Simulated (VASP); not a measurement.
OSZICAR of a VASP run on MgI₂ (1T layered):

File OSZICAR:
```
       N       E                     dE             d eps       ncg     rms          rms(c)
DAV:   1     0.771055228873E+02    0.77106E+02   -0.57251E+03   576   0.997E+02
DAV:   2    -0.250294856837E+01   -0.79608E+02   -0.73502E+02   880   0.149E+02
DAV:   3    -0.750384206377E+01   -0.50009E+01   -0.49834E+01   712   0.456E+01
DAV:   4    -0.757929522116E+01   -0.75453E-01   -0.75442E-01   736   0.718E+00
DAV:   5    -0.758052577896E+01   -0.12306E-02   -0.12305E-02   712   0.898E-01    0.485E+00
DAV:   6    -0.748497421656E+01    0.95552E-01   -0.11384E-01   640   0.190E+00    0.321E+00
DAV:   7    -0.746761108723E+01    0.17363E-01   -0.12973E-01   664   0.211E+00    0.641E-01
DAV:   8    -0.746572428428E+01    0.18868E-02   -0.92690E-03   632   0.589E-01    0.221E-01
DAV:   9    -0.746584875531E+01   -0.12447E-03   -0.61463E-04   700   0.186E-01    0.822E-02
DAV:  10    -0.746583763738E+01    0.11118E-04   -0.32276E-05   692   0.446E-02    0.380E-02
DAV:  11    -0.746584822325E+01   -0.10586E-04   -0.18398E-05   636   0.340E-02    0.231E-02
DAV:  12    -0.746584834460E+01   -0.12135E-06   -0.11268E-06   712   0.603E-03    0.685E-03
DAV:  13    -0.746584840337E+01   -0.58761E-07   -0.19047E-08   412   0.117E-03
   1 F= -.46781561E+01 E0= -.46781561E+01  d E =-.467816E+01
```

Which electronic solver shows in the log?

It is blocked Davidson (ALGO = Normal, or the opening steps of other solvers). The INCAR had ALGO = Normal.

Can the final energy be trusted as converged?

The run converged. It stopped with EDIFF = 1E-7, NELM = 100, NSW = 40 and EDIFFG = -0.01 after 1 ionic step (PBE GGA, plane waves, VASP's PBE PAW potentials (set 64)). Without a dispersion term in the relaxation, distances and binding between the weakly bound layers, chains or molecules are unreliable, and so is what depends on them.

The compound is MgI2 in the 1T layered structure. This run relaxes it again under an external pressure of 5 GPa (PSTRESS = 50), so F and E0 in the last line are enthalpies: they include the PV term, which the energies in the DAV lines leave out.
